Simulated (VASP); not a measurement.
# InSe in VASP: further runs

The runs below take InSe through single point, with PBEsol.

All numbers are computed with VASP 6.6.1; they aren't measurements. Logs are shortened: lines on timing, memory, paths and dates and some standing lists are left out, and cuts for length are marked.

## 1. The cell of the first run

The cell holds a slab with vacuum, 4 atoms: a = 3.952 Å, b = 3.952 Å, c = 13.400 Å, α = 90.00°, β = 90.00°, γ = 120.00°.

## 2. Single point, PBEsol

File INCAR:

```
PREC = Accurate
ENCUT = 520
EDIFF = 1E-6
ISMEAR = 0
SIGMA = 0.01
LREAL = F
LASPH = T
NELM = 80
ALGO = Normal
ISIF = 2
LWAVE = F
LCHARG = F
GGA = PS
NBANDS = 27
LUSENCCL = F
```

File KPOINTS:

```
Automatic mesh
0
Gamma
  6 6 1
```

File POSCAR:

```
InSe
1.0
    3.9522687650      0.0000000000      0.0000000000
   -1.9761343825      3.4227651531      0.0000000000
    0.0000000000      0.0000000000     13.4000000000
In Se
2 2
Direct
    0.3333333333      0.6666666667      0.6027343385
    0.3333333333      0.6666666667      0.3972656615
    0.6666666667      0.3333333333      0.6996909469
    0.6666666667      0.3333333333      0.3003090531
```

Potentials or basis: VASP PAW PBE potentials, release 64 (In_d, Se).

The run is started by

```sh
> cat potpaw_PBE.64/In_d/POTCAR potpaw_PBE.64/Se/POTCAR > POTCAR
> mpirun -np 1 vasp_std > vasp.out
```

OUTCAR:

```text
PREC = Accurate
   ENCUT = 520
   EDIFF = 1E-6
   ISMEAR = 0
   LREAL = F
   LASPH = T
   NELM = 80
   ISIF = 2
   GGA = PS

 ion  position               nearest neighbor table
   1  0.333  0.667  0.603-   3 2.63   3 2.63   3 2.63   2 2.75
   2  0.333  0.667  0.397-   4 2.63   4 2.63   4 2.63   1 2.75
   3  0.667  0.333  0.700-   1 2.63   1 2.63   1 2.63
   4  0.667  0.333  0.300-   2 2.63   2 2.63   2 2.63

  LATTYP: Found a hexagonal cell.
 ALAT       =     3.9522687650
 C/A-ratio  =     3.3904576831

  Lattice vectors:

 A1 = (   3.9522687650,   0.0000000000,   0.0000000000)
 A2 = (  -1.9761343825,   3.4227651531,   0.0000000000)
 A3 = (   0.0000000000,   0.0000000000,  13.4000000000)

Analysis of symmetry for initial positions (statically):
=====================================================================
 Subroutine PRICEL returns:
 Original cell was already a primitive cell.

 Routine SETGRP: Setting up the symmetry group for a
 hexagonal supercell.

 Subroutine GETGRP returns: Found 12 space group operations
 (whereof 12 operations were pure point group operations)
 out of a pool of 24 trial point group operations.

The static configuration has the point symmetry D_3h.

Analysis of symmetry for dynamics (positions and initial velocities):
=====================================================================
 Subroutine PRICEL returns:
 Original cell was already a primitive cell.

 Routine SETGRP: Setting up the symmetry group for a
 hexagonal supercell.

 Subroutine GETGRP returns: Found 12 space group operations
 (whereof 12 operations were pure point group operations)
 out of a pool of 24 trial point group operations.

The dynamic configuration has the point symmetry D_3h.

 Subroutine INISYM returns: Found 12 space group operations
 (whereof 12 operations are pure point group operations),
 and found     1 'primitive' translations

----------------------------------------------------------------------------------------

                                     Primitive cell

  volume of cell :     181.2710

  direct lattice vectors                    reciprocal lattice vectors
     3.952268765  0.000000000  0.000000000     0.253019230  0.146080721 -0.000000000
    -1.976134382  3.422765153  0.000000000     0.000000000  0.292161441  0.000000000
     0.000000000  0.000000000 13.400000000     0.000000000 -0.000000000  0.074626866

  length of vectors
     3.952268765  3.952268765 13.400000000     0.292161441  0.292161441  0.074626866

  position of ions in fractional coordinates (direct lattice)
     0.333333333  0.666666667  0.602734338
     0.333333333  0.666666667  0.397265662
     0.666666667  0.333333333  0.699690947
     0.666666667  0.333333333  0.300309053

  ion indices of the primitive-cell ions
   primitive index   ion index
                 1           1
                 2           2
                 3           3
                 4           4

----------------------------------------------------------------------------------------

 KPOINTS: Automatic mesh

Automatic generation of k-mesh.
 Grid dimensions read from file:
 generate k-points for:    6    6    1

 Generating k-lattice:

  Cartesian coordinates                     Fractional coordinates (reciprocal lattice)
     0.042169872  0.024346787 -0.000000000     0.166666667  0.000000000  0.000000000
     0.000000000  0.048693574  0.000000000     0.000000000  0.166666667  0.000000000
     0.000000000 -0.000000000  0.074626866     0.000000000  0.000000000  1.000000000

  Length of vectors
     0.048693574  0.048693574  0.074626866

  Shift w.r.t. Gamma in fractional coordinates (k-lattice)
     0.000000000  0.000000000  0.000000000

 Subroutine IBZKPT returns following result:
 ===========================================

 Found      7 irreducible k-points:

 Following reciprocal coordinates:
            Coordinates               Weight
  0.000000  0.000000  0.000000      1.000000
  0.166667  0.000000  0.000000      6.000000
  0.333333  0.000000  0.000000      6.000000
  0.500000  0.000000  0.000000      3.000000
  0.166667  0.166667  0.000000      6.000000
  0.333333  0.166667  0.000000     12.000000
  0.333333  0.333333  0.000000      2.000000
   k-points           NKPTS =      7   k-points in BZ     NKDIM =      7   number of bands    NBANDS=     27
   number of dos      NEDOS =    301   number of ions     NIONS =      4
   total plane-waves  NPLWV =  90000
   dimension x,y,z NGX =    30 NGY =   30 NGZ =  100
   dimension x,y,z NGXF=    60 NGYF=   60 NGZF=  200
   ions per type =               2   2
   NGX,Y,Z   is equivalent  to a cutoff of  12.62, 12.62, 12.41 a.u.
   NGXF,Y,Z  is equivalent  to a cutoff of  25.24, 25.24, 24.81 a.u.
 SYSTEM =  unknown system
   PREC   = accura    normal or accurate (medium, high low for compatibility)
   ISTART =      0    job   : 0-new  1-cont  2-samecut
   ICHARG =      2    charge: 1-file 2-atom 10-const
   ISPIN  =      1    spin polarized calculation?
   LNONCOLLINEAR =      F non collinear calculations
   LSORBIT =      F    spin-orbit coupling
   LASPH  =      T    aspherical Exc in radial PAW
   ENCUT  =  520.0 eV  38.22 Ry    6.18 a.u.   7.35  7.35 24.92*2*pi/ulx,y,z
   NELM   =     80;   NELMIN=  2; NELMDL= -5     # of ELM steps
   EDIFF  = 0.1E-05   stopping-criterion for ELM
   LREAL  =      F    real-space projection
   EDIFFG = 0.1E-04   stopping-criterion for IOM
   NSW    =      0    number of steps for IOM
   IBRION =     -1    ionic relax: 0-MD 1-quasi-New 2-CG
   NFREE  =      0    steps in history (QN), initial steepest desc. (CG)
   ISIF   =      2    stress and relaxation
   ISYM   =      2    0-nonsym 1-usesym 2-fastsym
   POTIM  = 0.5000    time-step for ionic-motion
   TEBEG  =    0.0;   TEEND  =   0.0 temperature during run
   PSTRESS=    0.0 pullay stress
   NELECT =      38.0000    total number of electrons
   NUPDOWN=      -1.0000    fix difference up-down
   EMIN   =  10.00;   EMAX   =-10.00  energy-range for DOS
   EFERMI =   0.00;   METHOD = LEGACY
   ISMEAR =     0;   SIGMA  =   0.01  broadening in eV -4-tet -1-fermi 0-gaus
   EFERMI_NEDOS =   21; number of points for ismear=-14 and -15
   IALGO  =     38    algorithm
   IMIX   =      4    mixing-type and parameters
     AMIX     =   0.40;   BMIX     =  1.00
     AMIX_MAG =   1.60;   BMIX_MAG =  1.00
  volume/ion in A,a.u.               =      45.32       305.82
  Fermi-wavevector in a.u.,A,eV,Ry     =   0.972508  1.837774 12.868010  0.945772
  Thomas-Fermi vector in A             =   2.102812
   LORBIT       =      0    0 simple, 1 ext, 2 COOP (PROOUT), +10 PAW based schemes
   GGA     = PS    functional components
   LHFCALC =     F    Hartree Fock is set to
   AEXX    =    0.0000 exact exchange contribution
   IVDW    =     0    specifies the selected vdW correction
   LEPSILON=     F    determine dielectric tensor
   LRPA    =     F    only Hartree local field effects (RPA)
 non-spin polarized calculation
 Gauss-broadening in eV      SIGMA  =   0.01
  energy-cutoff  :      520.00
  volume of cell :      181.27
 maximum number of plane-waves:      4915
 NGX is ok and might be reduce to    30
   NGX = 15   NGY = 15   NGZ = 49

 number of electron      37.9999992 magnetization

 Free energy of the ion-electron system (eV)
  ---------------------------------------------------
  ext. energy  EPLUGINS =         0.00000000
  ---------------------------------------------------
  free energy    TOTEN  =       -15.53992602 eV

  energy without entropy =      -15.53992602  energy(sigma->0) =      -15.53992602

 E-fermi :  -0.0399     XC(G=0):  -6.3722

 val. band max:       -0.1416310264   @ k =   0.1667   0.0000   0.0000
 cond. band min:       1.6944126651   @ k =   0.0000   0.0000   0.0000
 fundamental gap:      1.8360436915
 Fermi energy:        -0.0398614321

 k-point     1 :       0.0000    0.0000    0.0000
  band No.  band energies     occupation
      1     -14.0773      2.00000
      2     -13.8684      2.00000
      3     -13.8684      2.00000
      4     -13.7730      2.00000
      5     -13.7730      2.00000
      6     -13.7642      2.00000
[... 19 lines left out ...]
     26       6.4189      0.00000
     27       6.4189      0.00000

 k-point     2 :       0.1667    0.0000    0.0000
  band No.  band energies     occupation
      1     -14.0825      2.00000
      2     -13.9673      2.00000
      3     -13.8963      2.00000
      4     -13.8651      2.00000
      5     -13.7729      2.00000
      6     -13.7515      2.00000
[... 19 lines left out ...]
     26       6.7232      0.00000
     27       6.9715      0.00000

 k-point     3 :       0.3333    0.0000    0.0000
  band No.  band energies     occupation
      1     -14.1717      2.00000
      2     -14.0534      2.00000
      3     -14.0152      2.00000
      4     -13.8654      2.00000
      5     -13.7899      2.00000
      6     -13.7090      2.00000
[... 19 lines left out ...]
     26       7.1781      0.00000
     27       7.5735      0.00000

 k-point     4 :       0.5000    0.0000    0.0000
  band No.  band energies     occupation
      1     -14.2270      2.00000
      2     -14.1126      2.00000
      3     -14.0118      2.00000
      4     -13.8675      2.00000
      5     -13.7982      2.00000
      6     -13.6885      2.00000
[... 19 lines left out ...]
     26       7.5935      0.00000
     27       7.7210      0.00000

 k-point     5 :       0.1667    0.1667    0.0000
  band No.  band energies     occupation
      1     -14.1379      2.00000
      2     -14.0161      2.00000
      3     -14.0148      2.00000
      4     -13.8702      2.00000
      5     -13.7786      2.00000
      6     -13.7258      2.00000
[... 19 lines left out ...]
     26       6.4168      0.00000
     27       7.3618      0.00000

 k-point     6 :       0.3333    0.1667    0.0000
  band No.  band energies     occupation
      1     -14.2133      2.00000
      2     -14.1037      2.00000
      3     -14.0122      2.00000
      4     -13.8808      2.00000
      5     -13.7822      2.00000
      6     -13.7031      2.00000
[... 19 lines left out ...]
     26       7.3027      0.00000
     27       7.7271      0.00000

 k-point     7 :       0.3333    0.3333    0.0000
  band No.  band energies     occupation
      1     -14.2253      2.00000
      2     -14.1217      2.00000
      3     -14.0094      2.00000
      4     -13.8952      2.00000
      5     -13.7637      2.00000
      6     -13.7189      2.00000
[... 19 lines left out ...]
     26       7.7810      0.00000
     27       7.9317      0.00000

------------------------ aborting loop because EDIFF is reached ----------------------------------------

  FORCE on cell =-STRESS in cart. coord.  units (eV):
  Direction    XX          YY          ZZ          XY          YZ          ZX
  --------------------------------------------------------------------------------------
  -------------------------------------------------------------------------------------
  Total        0.8817345      0.8817345      0.4450909      0.0000000     -0.0000000      0.0000000
  in kB        7.7932755      7.7932755      3.9339687      0.0000000     -0.0000000      0.0000000
  external PRESSURE =       6.5068399 kB  Pullay stress =       0.0000000 kB

 VOLUME and BASIS-vectors are now :
 -----------------------------------------------------------------------------
  energy-cutoff  :      520.00
  volume of cell :      181.27
      direct lattice vectors                 reciprocal lattice vectors
     3.952268765  0.000000000  0.000000000     0.253019230  0.146080721 -0.000000000
    -1.976134382  3.422765153  0.000000000     0.000000000  0.292161441  0.000000000
     0.000000000  0.000000000 13.400000000     0.000000000 -0.000000000  0.074626866

 POSITION                                       TOTAL-FORCE (eV/Angst)
 -----------------------------------------------------------------------------------
     -0.00000      2.28184      8.07664         0.000000     -0.000000      0.017347
     -0.00000      2.28184      5.32336         0.000000     -0.000000     -0.017347
      1.97613      1.14092      9.37586        -0.000000      0.000000      0.081489
      1.97613      1.14092      4.02414        -0.000000      0.000000     -0.081489
 -----------------------------------------------------------------------------------
    total drift:                               -0.000000      0.000000     -0.000000

  FREE ENERGIE OF THE ION-ELECTRON SYSTEM (eV)
  ---------------------------------------------------
  free  energy   TOTEN  =       -15.5399260186 eV

  energy  without entropy=      -15.5399260186  energy(sigma->0) =      -15.53992602
```

Run time: 20 s. Hardware: 1 × NVIDIA H100 80GB with 1 thread of Intel Xeon Platinum 8481C at 2.70GHz (Sapphire Rapids), shared host; peak memory 1.2 GiB.

What came out:

```
Free energy            : -15.5399 eV
Largest force          : 0.081 eV/Å
Band gap on the k mesh : 1.84 eV (least direct gap 1.92 eV)
```

Forces on the atoms (eV/Å):
```
In   0.000  0.000  0.017
In   0.000  0.000 -0.017
Se   0.000  0.000  0.081
Se   0.000  0.000 -0.081
```

Caveat: there is no dipole correction, which matters where the two faces differ; the PAW data sets were made with another functional, which shifts forces and pressure a little; spin-orbit coupling is left out, which moves the levels of the heavy elements.

## 3. Single point, PBEsol

This run uses another cell than the first one.

File INCAR:

```
SYSTEM = InSe
PREC     = Accurate       ! precision mode
ENCUT    = 520            ! plane-wave cutoff, eV
EDIFF    = 1E-6           ! SCF threshold, eV
ISMEAR   = 0              ! smearing method
SIGMA    = 0.01           ! smearing width, eV
LREAL    = .False.        ! projectors in reciprocal space
LASPH    = .True.         ! aspherical terms in the spheres
NELM     = 80             ! most SCF steps
ALGO     = Normal         ! electronic algorithm
ISIF     = 2              ! what is computed and relaxed
LWAVE    = .False.        ! write WAVECAR
LCHARG   = .True.         ! write CHGCAR
GGA      = PS             ! functional
LELF     = .True.         ! ELF
LVHAR    = .True.       
NBANDS   = 27             ! bands
LUSENCCL = .False.
```

File KPOINTS:

```
Automatic mesh
0
Gamma
  6 6 1
  0 0 0
```

File POSCAR:

```
InSe
1.0
    3.9522687650      0.0000000000      0.0000000000
   -1.9761343825      3.4227651531      0.0000000000
    0.0000000000      0.0000000000     18.4000000000
In Se
2 2
Direct
    0.3333333333      0.6666666667      0.5748173987
    0.3333333333      0.6666666667      0.4251826013
    0.6666666667      0.3333333333      0.6454271026
    0.6666666667      0.3333333333      0.3545728974
```

Potentials or basis: VASP PAW PBE potentials, release 64 (In_d, Se).

The run is started by

```sh
> cat potpaw_PBE.64/In_d/POTCAR potpaw_PBE.64/Se/POTCAR > POTCAR
> mpirun -np 1 vasp_std > vasp.out
```

It took 33 s on 1 × NVIDIA H100 80GB with 1 thread of Intel Xeon Platinum 8481C at 2.70GHz (Sapphire Rapids), shared host; peak memory 1.3 GiB.

The run converged. Its results:

```yaml
Free_energy: -15.5400 eV
Largest_force: 0.081 eV/Å
Band_gap_on_the_k_mesh: 1.82 eV (least direct gap 1.91 eV)
```

Forces on the atoms (eV/Å):
```
In   0.000  0.000  0.016
In   0.000  0.000 -0.016
Se   0.000  0.000  0.081
Se   0.000  0.000 -0.081
```

Levels at points of the mesh, in eV from the valence-band top:
```tsv
k point	band 15	band 16	band 17	band 18	band 19	band 20	band 21	band 22	band 23	band 24
(0.00, 0.00, 0.00)	-0.32	-0.32	-0.24	-0.24	-0.08	1.82	3.00	5.27	5.27	5.64
(0.50, 0.00, 0.00)	-2.58	-1.56	-1.46	-1.26	-0.96	2.34	2.47	4.21	4.57	5.42
```

Caveat: there is no dipole correction, which matters where the two faces differ; the PAW data sets were made with another functional, which shifts forces and pressure a little; spin-orbit coupling is left out, which moves the levels of the heavy elements.
